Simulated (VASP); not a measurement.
## Hf2NbI: single point with PBE

The system is Hf2NbI.

```
Hf Nb I
1.0
     3.50264    0.00000    0.00000
     0.00000    3.50264    0.00000
     0.00000    0.00000    7.69944
Hf Nb I
2 1 1
Direct
  0.00000 0.00000 0.69910
  0.00000 0.00000 0.30090
  0.50000 0.50000 0.50000
  0.50000 0.50000 0.00000
```

The cell was built by a generator and needn't be a form met in nature.

The cell isn't the ideal one: species swapped into the MnAl2Cu type (P4/mmm, No. 123).

| Item | Value |
| --- | --- |
| Program | VASP 6.6.1 |
| Task | single point |
| Functional | PBE |
| Potentials or basis | VASP PAW PBE potentials, release 64 (Hf_pv, Nb_sv, I) |
| Cutoff | 520 eV |
| k mesh | 14 × 14 × 6 |
| Occupations | gaussian, width 0.1 eV |
| Spin | no spin polarisation |

| Quantity | Value |
| --- | --- |
| Pressure | -0.5 GPa |
| Largest force | 0.055 eV/Å |
| Band gap on the k mesh | none (metal or under the smearing width) |

Forces in eV/Å, atoms in the order of the input:
```
Hf   0.000  0.000 -0.055
Hf   0.000  0.000  0.055
Nb   0.000  0.000  0.000
I    0.000  0.000  0.000
```

Levels at points of the mesh, in eV from the Fermi level:
```tsv
k point	band 17	band 18	band 19	band 20	band 21	band 22	band 23	band 24
(0.00, 0.00, 0.00)	-2.46	-0.73	-0.49	0.57	0.82	0.82	1.48	2.04
(0.50, 0.00, 0.00)	-1.94	-0.96	-0.74	-0.57	-0.23	1.54	2.04	2.31
(0.50, 0.50, 0.00)	-0.84	-0.84	-0.15	-0.15	0.17	0.39	0.39	1.38
(0.00, 0.00, 0.50)	-2.65	-1.55	-0.66	0.57	0.84	0.84	1.24	1.48
(0.50, 0.00, 0.50)	-2.09	-0.93	-0.26	-0.08	0.96	1.13	1.42	2.15
(0.50, 0.50, 0.50)	-0.84	-0.74	-0.74	-0.60	-0.57	-0.16	1.35	1.35
```

Wall time 10 min on 1 thread of Intel(R) Xeon(R) Platinum 8488C (Sapphire Rapids), with other jobs on the host, peak memory 0.49 GiB.

Spin-orbit coupling is left out, which matters for the levels of Hf, I.
